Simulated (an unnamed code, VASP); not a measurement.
## Al3GaO6: VASP beside the unnamed code

Wanted: the spread between two codes on one cell, functional and k mesh. The cell is taken from a series of runs on this material, whose earlier steps may have relaxed, scaled, displaced or heated it; both programs get it as it stands.

Main program and level: unnamed code; plane waves, with VASP 6.6.1 beside it; PBEsol.

### Step 1. Set-up

The structure is trigonal, space group R3 (No. 146). The conventional cell has a = 4.831 Å, b = 4.831 Å, c = 13.047 Å, α = 90.00°, β = 90.00°, γ = 120.00°. Ga has 6 O at 1.87 to 2.01 Å nearest. Al has 6 O at 1.87 to 2.01 Å nearest. Nearest to Al lie 6 O at 1.87 to 2.01 Å. O has 3 Al at 1.87 to 2.01 Å and 1 Ga at 1.87 Å nearest. Nearest to O lie 3 Al at 1.87 to 2.01 Å and 1 Ga at 2.01 Å. Farther neighbours and most contacts between anions are not listed.

Structure file:

```cif
data_structure
_symmetry_space_group_name_H-M 'P 1'
_symmetry_Int_Tables_number 1
_cell_length_a 5.1667
_cell_length_b 5.1667
_cell_length_c 5.1667
_cell_angle_alpha 55.751
_cell_angle_beta 55.751
_cell_angle_gamma 55.751
_cell_volume 87.92
loop_
_atom_site_label
_atom_site_type_symbol
_atom_site_fract_x
_atom_site_fract_y
_atom_site_fract_z
_atom_site_occupancy
Ga1 Ga 0.35596 0.35596 0.35596 1
Al2 Al 0.85596 0.85596 0.85596 1
Al3 Al 0.64404 0.64404 0.64404 1
Al4 Al 0.14404 0.14404 0.14404 1
O5 O 0.05260 0.44740 0.75000 1
O6 O 0.75000 0.05260 0.44740 1
O7 O 0.44740 0.75000 0.05260 1
O8 O 0.94740 0.55260 0.25000 1
O9 O 0.25000 0.94740 0.55260 1
O10 O 0.55260 0.25000 0.94740 1
```

### Step 2. VASP: relaxation of cell and atoms, PBEsol

The relaxed volume is the usual yardstick between codes: in a stiff, nearly cubic crystal its relative difference is about their pressure difference at one cell divided by the bulk modulus.

Lines of VASP's logs that name or quote its potential files are left out.

Contents of INCAR:

```
SYSTEM = Al3GaO6
PREC = Accurate
ENCUT = 600
EDIFF = 1E-07
NELM = 120
ISMEAR = -1
SIGMA = 0.02
LREAL = .FALSE.
ALGO = Normal
GGA = PS
NBANDS = 39
LORBIT = 11
LWAVE = .FALSE.
LCHARG = .FALSE.
ISIF = 3
IBRION = 2
NSW = 80
EDIFFG = -0.005
LASPH = .TRUE.
GGA_COMPAT = .FALSE.
NELMIN = 4
EFERMI = MIDGAP
KPAR = 2
```

Contents of POSCAR:

```
Al3GaO6
1.0
    2.4157122700      1.3947121300      4.3490664700
   -2.4157122700      1.3947121300      4.3490664700
    0.0000000000     -2.7894242600      4.3490664700
Ga Al O
1 3 6
Direct
    0.3559600000      0.3559600000      0.3559600000
    0.8559600000      0.8559600000      0.8559600000
    0.6440400000      0.6440400000      0.6440400000
    0.1440400000      0.1440400000      0.1440400000
    0.0526000000      0.4474000000      0.7500000000
    0.7500000000      0.0526000000      0.4474000000
    0.4474000000      0.7500000000      0.0526000000
    0.9474000000      0.5526000000      0.2500000000
    0.2500000000      0.9474000000      0.5526000000
    0.5526000000      0.2500000000      0.9474000000
```

Contents of KPOINTS:

```
Automatic mesh
0
Gamma
7 7 7
0 0 0
```

Potentials, in the order of the species: Ga_d, Al and O (PBE family, release 64).

Run with:

```console
$ mpirun -np 2 vasp_std
```

Numbers of over 12 decimals in the logs are rounded to 6 here.

What it wrote:

```text
[banner, memory and clock lines left out]
running    2 mpi-ranks, on    1 nodes
 distrk:  each k-point on    1 cores,    2 groups
 distr:  one band on    1 cores,    1 groups

 POSCAR found type information on POSCAR GaAlO
 POSCAR found :  3 types and      10 ions
|                                                                             |
|               ----> ADVICE to this user running VASP <----                  |
|                                                                             |
|     You enforced a specific xc type in the INCAR file but a different       |
|     [... a line on the potential file left out ...]
|     I HOPE YOU KNOW WHAT YOU ARE DOING!                                     |
|                                                                             |

 LDA part: xc-table for (Slater+PW92), standard interpolation
 POSCAR, INCAR and KPOINTS ok, starting setup
 FFT: planning ... GRIDC
 FFT: planning ... GRID_SOFT
 FFT: planning ... GRID
 WAVECAR not read
 entering main loop
       N       E                     dE             d eps       ncg     rms          rms(c)
DAV:   1     0.610381068485E+03    0.61038E+03   -0.30766E+04  5335   0.216E+03
DAV:   2     0.244493635545E+01   -0.60794E+03   -0.56668E+03  5407   0.598E+02
DAV:   3    -0.786017755749E+02   -0.81047E+02   -0.80137E+02  5150   0.169E+02
DAV:   4    -0.820956624152E+02   -0.34939E+01   -0.34790E+01  6256   0.384E+01
DAV:   5    -0.821638480743E+02   -0.68186E-01   -0.68121E-01  5729   0.509E+00    0.164E+01
DAV:   6    -0.747056770214E+02    0.74582E+01   -0.26069E+01  7396   0.532E+01    0.545E+00
DAV:   7    -0.747147635268E+02   -0.90865E-02   -0.15847E+00  5524   0.688E+00    0.325E+00
DAV:   8    -0.746691727275E+02    0.45591E-01   -0.18924E-01  6404   0.317E+00    0.646E-01
DAV:   9    -0.746620241653E+02    0.71486E-02   -0.41803E-02  7443   0.181E+00    0.293E-01
DAV:  10    -0.746626379765E+02   -0.61381E-03   -0.39336E-03  5794   0.375E-01    0.121E-01
DAV:  11    -0.746625541073E+02    0.83869E-04   -0.48340E-04  5787   0.137E-01    0.452E-02
DAV:  12    -0.746625552295E+02   -0.11221E-05   -0.53326E-05  6186   0.452E-02    0.171E-02
DAV:  13    -0.746625544652E+02    0.76421E-06   -0.86030E-06  7034   0.255E-02    0.766E-03
DAV:  14    -0.746625542312E+02    0.23400E-06   -0.18515E-06  6409   0.112E-02    0.234E-03
DAV:  15    -0.746625541405E+02    0.90719E-07   -0.81781E-07  5929   0.593E-03
   1 F= -.74662554E+02 E0= -.74662554E+02  d E =-.746626E+02
[... from here on, the cycles between the ionic steps are left out ...]
   2 F= -.74850923E+02 E0= -.74850923E+02  d E =-.188368E+00
   3 F= -.74861133E+02 E0= -.74861133E+02  d E =-.198579E+00
   4 F= -.74903880E+02 E0= -.74903880E+02  d E =-.427471E-01
   5 F= -.74904849E+02 E0= -.74904849E+02  d E =-.437162E-01
   6 F= -.74915844E+02 E0= -.74915844E+02  d E =-.109953E-01
   7 F= -.74915913E+02 E0= -.74915913E+02  d E =-.110635E-01
   8 F= -.74917274E+02 E0= -.74917274E+02  d E =-.136121E-02
   9 F= -.74917274E+02 E0= -.74917274E+02  d E =-.136175E-02
  10 F= -.74917626E+02 E0= -.74917626E+02  d E =-.352010E-03
  11 F= -.74917702E+02 E0= -.74917702E+02  d E =-.427918E-03
 curvature:  -1.02 expect dE=-0.568E-04 dE for cont linesearch -0.129E-09
 trial: gam= 0.11882 g(F)=  0.359E-04 g(S)=  0.200E-04 ort =-0.276E-06 (trialstep = 0.113E+01)
 search vector abs. value=  0.643E-04
 bond charge predicted
       N       E                     dE             d eps       ncg     rms          rms(c)
DAV:   1    -0.749177621386E+02   -0.59780E-04   -0.76412E-03  4820   0.557E-01    0.520E-02
DAV:   2    -0.749177378948E+02    0.24244E-04   -0.25700E-04  6010   0.119E-01    0.267E-02
DAV:   3    -0.749177252590E+02    0.12636E-04   -0.23756E-05  7639   0.435E-02    0.926E-03
DAV:   4    -0.749177235754E+02    0.16836E-05   -0.39772E-06  7610   0.165E-02    0.326E-03
DAV:   5    -0.749177233175E+02    0.25796E-06   -0.63986E-07  6061   0.626E-03    0.873E-04
DAV:   6    -0.749177232881E+02    0.29374E-07   -0.57184E-08  3972   0.189E-03
  12 F= -.74917723E+02 E0= -.74917723E+02  d E =-.209395E-04
 trial-energy change:   -0.000021  1 .order   -0.000021   -0.000063    0.000021
 step:   0.8445(harm=  0.8445)  dis= 0.00042  next Energy=   -74.917726 (dE=-0.236E-04)
 reached required accuracy - stopping structural energy minimisation
```

From OUTCAR (step 2):

```text
ion  position               nearest neighbor table
   1  0.356  0.356  0.356-   6 1.87   5 1.87   7 1.87   8 2.01  10 2.01   9 2.01   4 2.76   3 2.85
                             3 2.85   3 2.85
   2  0.856  0.856  0.856-  10 1.87   8 1.87   9 1.87   5 2.01   6 2.01   7 2.01   3 2.76   4 2.85
                             4 2.85   4 2.85   3 3.21   3 3.21   3 3.21
   3  0.644  0.644  0.644-   9 1.87   8 1.87  10 1.87   5 2.01   7 2.01   6 2.01   2 2.76   1 2.85
                             1 2.85   1 2.85   2 3.21   2 3.21   2 3.21
   4  0.144  0.144  0.144-   7 1.87   5 1.87   6 1.87   8 2.01   9 2.01  10 2.01   1 2.76   2 2.85
                             2 2.85   2 2.85
   5  0.053  0.447  0.750-   1 1.87   4 1.87   3 2.01   2 2.01
   6  0.750  0.053  0.447-   1 1.87   4 1.87   2 2.01   3 2.01
   7  0.447  0.750  0.053-   4 1.87   1 1.87   3 2.01   2 2.01
   8  0.947  0.553  0.250-   2 1.87   3 1.87   1 2.01   4 2.01
   9  0.250  0.947  0.553-   3 1.87   2 1.87   4 2.01   1 2.01
  10  0.553  0.250  0.947-   2 1.87   3 1.87   1 2.01   4 2.01

  LATTYP: Found a trigonal (rhomboedric) cell.
 ALAT       =     5.1667462544
 COS(alpha) =     0.5627939735

 Subroutine GETGRP returns: Found  3 space group operations
 (whereof  3 operations were pure point group operations)

The static configuration has the point symmetry C_3 .

 Found     60 irreducible k-points:

   k-points           NKPTS =     60   k-points in BZ     NKDIM =     60   number of bands    NBANDS=     39

   dimension x,y,z NGX =    42 NGY =   42 NGZ =   42
   dimension x,y,z NGXF=    84 NGYF=   84 NGZF=   84

   ENCUT  =  600.0 eV  44.10 Ry    6.64 a.u.  10.32 10.32 10.32*2*pi/ulx,y,z

   NELECT =      58.0000    total number of electrons

 k-points in reciprocal lattice and weights: Automatic mesh
   0.00000000  0.00000000  0.00000000       0.003
   0.14285714  0.00000000  0.00000000       0.017
   0.28571429  0.00000000 -0.00000000       0.017
   0.42857143  0.00000000  0.00000000       0.017
   0.14285714  0.14285714  0.00000000       0.017
   0.28571429  0.14285714 -0.00000000       0.017
  -0.28571429 -0.00000000 -0.14285714       0.017
   0.42857143  0.14285714  0.00000000       0.017
  -0.42857143 -0.00000000 -0.14285714       0.017
[...]
0.42857143  0.42857143  0.42857143       0.006
  -0.42857143  0.42857143  0.42857143       0.017

 average (electrostatic) potential at core
       1 -62.1378       2 -71.6547       3 -71.7161       4 -71.6402       5 -67.7033
       6 -67.7033       7 -67.7033       8 -67.5391       9 -67.5391      10 -67.5391

 E-fermi :   7.9440

 k-point     1 :       0.0000    0.0000    0.0000
  band No.  band energies     occupation
    ...
     25       5.1170      2.00000
     26       5.1170      2.00000
     27       5.4579      2.00000
     28       5.4626      2.00000
     29       5.4626      2.00000
     30      10.3371      0.00000
     31      13.5821      0.00000
     32      14.8922      0.00000
     33      16.4039      0.00000
     34      16.4039      0.00000
    ...

 k-point     2 :       0.1429    0.0000    0.0000
  band No.  band energies     occupation
    ...
     25       4.7714      2.00000
     26       4.8890      2.00000
     27       5.2700      2.00000
     28       5.4432      2.00000
     29       5.5083      2.00000
     30      10.7931      0.00000
     31      13.8304      0.00000
     32      14.8091      0.00000
     33      16.0144      0.00000
     34      16.4015      0.00000
    ...

 k-point     3 :       0.2857    0.0000   -0.0000
  band No.  band energies     occupation
    ...
     25       4.3169      2.00000
     26       4.7419      2.00000
     27       5.0922      2.00000
     28       5.3683      2.00000
     29       5.4529      2.00000
     30      11.6614      0.00000
     31      14.0352      0.00000
     32      15.0068      0.00000
     33      15.5110      0.00000
     34      15.8558      0.00000
    ...

  Total       -0.0323390     -0.0323390     -0.0083659     -0.0000001      0.0000000      0.0000000
  in kB       -0.5863819     -0.5863819     -0.1516926     -0.0000015      0.0000000      0.0000000
  external PRESSURE =      -0.4414855 kB  Pullay stress =       0.0000000 kB

  energy-cutoff  :      600.00
  volume of cell :       88.36
      direct lattice vectors                 reciprocal lattice vectors
     2.415504915  1.394592424  4.371703635     0.206996059  0.119509231  0.076247926
    -2.415504924  1.394592409  4.371703635    -0.206996060  0.119509230  0.076247926
     0.000000009 -2.789184832  4.371703635     0.000000001 -0.239018461  0.076247926

 POSITION                                       TOTAL-FORCE (eV/Angst)
 -----------------------------------------------------------------------------------
     -0.00000      0.00000      4.70120        -0.000000      0.000000      0.003671
     -0.00000      0.00000     11.17523         0.000000     -0.000000     -0.004681
     -0.00000      0.00000      8.48093        -0.000000      0.000000      0.004872
     -0.00000      0.00000      1.98048         0.000000     -0.000000     -0.002304
     -0.96885     -1.45740      5.46522        -0.000444      0.000944     -0.000260
      1.74657     -0.11035      5.46522        -0.000596     -0.000856     -0.000260
     -0.77772      1.56775      5.46522         0.001040     -0.000088     -0.000260
      0.91409      1.37712      7.61402         0.001103      0.000344     -0.000259
     -1.64967      0.10307      7.61402        -0.000849      0.000784     -0.000259
      0.73557     -1.48019      7.61402        -0.000254     -0.001127     -0.000259
 -----------------------------------------------------------------------------------
    total drift:                                0.000000     -0.000000     -0.000069

  FREE ENERGIE OF THE ION-ELECTRON SYSTEM (eV)
  ---------------------------------------------------
  free  energy   TOTEN  =       -74.9177232881 eV

  energy  without entropy=      -74.9177232881  energy(sigma->0) =      -74.91772329

 reached required accuracy - stopping structural energy minimisation

 total charge
# of ion       s       p       d       tot
------------------------------------------
    1        0.680   0.769  10.272  11.721
    2        0.313   0.399   0.000   0.711
    3        0.310   0.393   0.000   0.703
    4        0.310   0.399   0.000   0.709
    5        1.542   3.590   0.000   5.132
    6        1.542   3.590   0.000   5.132
    7        1.542   3.590   0.000   5.132
    8        1.541   3.592   0.000   5.133
    9        1.541   3.592   0.000   5.133
   10        1.541   3.592   0.000   5.133
--------------------------------------------------
tot         10.860  23.507  10.272  44.640

[... 3 further parts left out ...]
```

The run keeps the 3 symmetry operations of its start, so it cannot find a distortion of lower symmetry.

[end of part 1 of 2]

[Lines on the potential files, build, host, timing and source positions are cut from VASP's logs without a mark.]

[Logs are printed without paths, hosts, clocks, repeated set-up lines and the standing remarks that a program may print on its own settings, such as how far it seeks lower states.]

[Hosts, paths, dates, database ids (printed as entryN), source tags and the programs' standing remarks are cut or masked in the printed files.]

[VASP runs that did not converge can be left out without a line of their own.]
